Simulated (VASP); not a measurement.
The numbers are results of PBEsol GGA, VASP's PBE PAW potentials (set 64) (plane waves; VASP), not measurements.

VASP input:

KPOINTS:
```
Regular mesh
0
gamma
  4 2 5
```

**INCAR**
```
# general
SYSTEM  = InS
PREC    = Accurate
ENCUT   = 300
LREAL   = F
LASPH   = T

# electronic loop
EDIFF   = 1E-6
NELM    = 100
ALGO    = Normal
LMAXMIX = 4

# smearing
ISMEAR  = 0
SIGMA   = 0.01

# functional
GGA     = PS

# ions
ISIF    = 2

# output
LWAVE   = F
LCHARG  = F
```

POSCAR:
```
InS
21.30230
  0.2209606474   0.0000000000   0.0000000000
  0.0000000000   0.5000000000   0.0000000000
  0.0000000000   0.0000000000   0.1856574173
In S
4 4
Cartesian
  0.0826945223   0.3096700000   0.0928287086
  0.1382661251   0.1903300000   0.0928287086
  0.1931748460   0.4403300000   0.0000000000
  0.0277858014   0.0596700000   0.0000000000
  0.1190337104   0.4225100000   0.0928287086
  0.1019269371   0.0774900000   0.0928287086
  0.0085533867   0.3274900000   0.0000000000
  0.2124072608   0.1725100000   0.0000000000
```

POTCAR, in this order: In_d S (PBE.64 set). Program: vasp_std.

Output of the run:

### OSZICAR
```
       N       E                     dE             d eps       ncg     rms          rms(c)
DAV:   1     0.660354387891E+03    0.66035E+03   -0.25704E+04  1620   0.137E+03
DAV:   2     0.603910018134E+02   -0.59996E+03   -0.58572E+03  1677   0.400E+02
DAV:   3    -0.298587627423E+02   -0.90250E+02   -0.88168E+02  2008   0.175E+02
DAV:   4    -0.349358740672E+02   -0.50771E+01   -0.50494E+01  2032   0.412E+01
DAV:   5    -0.351089584479E+02   -0.17308E+00   -0.17300E+00  2158   0.715E+00    0.133E+01
DAV:   6    -0.336455262863E+02    0.14634E+01   -0.32653E+00  2132   0.223E+01    0.854E+00
DAV:   7    -0.336328782561E+02    0.12648E-01   -0.15894E+00  2392   0.760E+00    0.206E+00
DAV:   8    -0.336044199783E+02    0.28458E-01   -0.26759E-01  2340   0.471E+00    0.176E+00
DAV:   9    -0.336046096578E+02   -0.18968E-03   -0.25760E-02  2120   0.865E-01    0.518E-01
DAV:  10    -0.336045130574E+02    0.96600E-04   -0.35372E-03  2395   0.525E-01    0.352E-01
DAV:  11    -0.336046069125E+02   -0.93855E-04   -0.15916E-03  2315   0.403E-01    0.175E-01
DAV:  12    -0.336045786727E+02    0.28240E-04   -0.13445E-04  2187   0.119E-01    0.426E-02
DAV:  13    -0.336045811430E+02   -0.24703E-05   -0.19806E-05  2416   0.273E-02    0.453E-02
DAV:  14    -0.336045825212E+02   -0.13782E-05   -0.58115E-06  1742   0.246E-02    0.451E-03
DAV:  15    -0.336045825346E+02   -0.13412E-07   -0.55319E-07  1025   0.645E-03
   1 F= -.33604583E+02 E0= -.33604583E+02  d E =-.522057E-24
```

File OUTCAR:
```
------------------------ aborting loop because EDIFF is reached ----------------------------------------
  FORCE on cell =-STRESS in cart. coord.  units (eV):
  Direction    XX          YY          ZZ          XY          YZ          ZX
  --------------------------------------------------------------------------------------
  Total       -2.1284356     -2.1992780     -1.8916934      0.0000000      0.0000000      0.0000000
  in kB      -17.1986506    -17.7710865    -15.2856741      0.0000000      0.0000000      0.0000000
  external PRESSURE =     -16.7518037 kB  Pullay stress =       0.0000000 kB
  volume of cell :      198.28
      direct lattice vectors                 reciprocal lattice vectors
     4.706970000  0.000000000  0.000000000     0.212450897  0.000000000  0.000000000
     0.000000000 10.651150000  0.000000000     0.000000000  0.093886576  0.000000000
     0.000000000  0.000000000  3.954930000     0.000000000  0.000000000  0.252848976
  FREE ENERGIE OF THE ION-ELECTRON SYSTEM (eV)
  ---------------------------------------------------
  free  energy   TOTEN  =       -33.6045825346 eV

  energy  without entropy=      -33.6045825346  energy(sigma->0) =      -33.60458253
```
(Selected blocks of OUTCAR.)

At this cut-off the stress carries a Pulay error, which pulls relaxed volumes low.

The structure comes from a computed database's InS entry (Pnnm); how it stands against other phases isn't given here. The cell was not relaxed at this level. The run is one of a series of settings (KPOINTS 4×2×5 Γ-centred mesh against the base run), some of them coarse on purpose.
